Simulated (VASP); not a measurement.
# CaCdO4: single point with r2SCAN

The system is CaCdO4.

```xyz
12
Lattice="5.2950 0.0029 -0.0019 0.0033 6.1676 0.0067 -0.1435 0.0058 5.3284" Properties=species:S:1:pos:R:3 pbc="T T T"
Ca    5.1323    1.7998    1.6174
Ca   -0.2477    4.3168    4.2980
Cd    2.3790    2.5612    4.1866
Cd    2.4807    4.1647    1.5343
O     1.0448    3.2208    2.8530
O     3.8514    3.0577    0.2643
O     3.7836    3.0764    2.8915
O     1.0030    2.9254    5.5472
O     0.4265    0.2380    3.3811
O     4.4735    0.0052    2.9941
O     5.2473    5.6926    0.9612
O     1.1853    6.0078    1.3566
```

The cell was built by a generator and needn't be a form met in nature.

```yaml
Program: VASP 6.6.1
Task: single point
Functional: r2SCAN
Potentials_or_basis: VASP PAW PBE potentials, release 64 (Ca_sv, Cd, O)
Cutoff: 520 eV
k_mesh: 4 × 3 × 4, shifted
Occupations: gaussian, width 0.0454 eV
Spin: no spin polarisation
Dipole_correction: no
Further_INCAR_settings: ALGO = Normal; EDIFF = 1e-06; NBANDS = 58
```

- Pressure: 11.5 GPa
- Largest force: 0.632 eV/Å
- Band gap on the k mesh: none (metal or under the smearing width)

Forces on the atoms (eV/Å):
```
Ca  -0.020 -0.045 -0.020
Ca  -0.003  0.083  0.041
Cd  -0.005 -0.399 -0.036
Cd   0.016  0.198 -0.038
O   -0.202  0.053 -0.122
O    0.191  0.027  0.139
O    0.242  0.041 -0.142
O   -0.215  0.024  0.179
O    0.587  0.123  0.197
O   -0.597 -0.099 -0.182
O   -0.527 -0.153 -0.173
O    0.533  0.148  0.157
```

Stress tensor (GPa, compression positive):
```
13.73  0.10 -0.35
 0.10  6.47 -1.38
-0.35 -1.38 14.31
```

Levels at points of the mesh, in eV from the Fermi level:
| k point | band 44 | band 45 | band 46 | band 47 | band 48 | band 49 |
| --- | --- | --- | --- | --- | --- | --- |
| (0.12, 0.00, 0.00) | -0.57 | -0.25 | 0.05 | 0.82 | 0.97 | 3.03 |

It took 8.7 min on 1 thread of Intel(R) Xeon(R) 6975P-C (Granite Rapids), on a shared host, peak memory 0.41 GiB.

Caveat: the PAW data sets were made with another functional, which shifts forces and pressure a little.
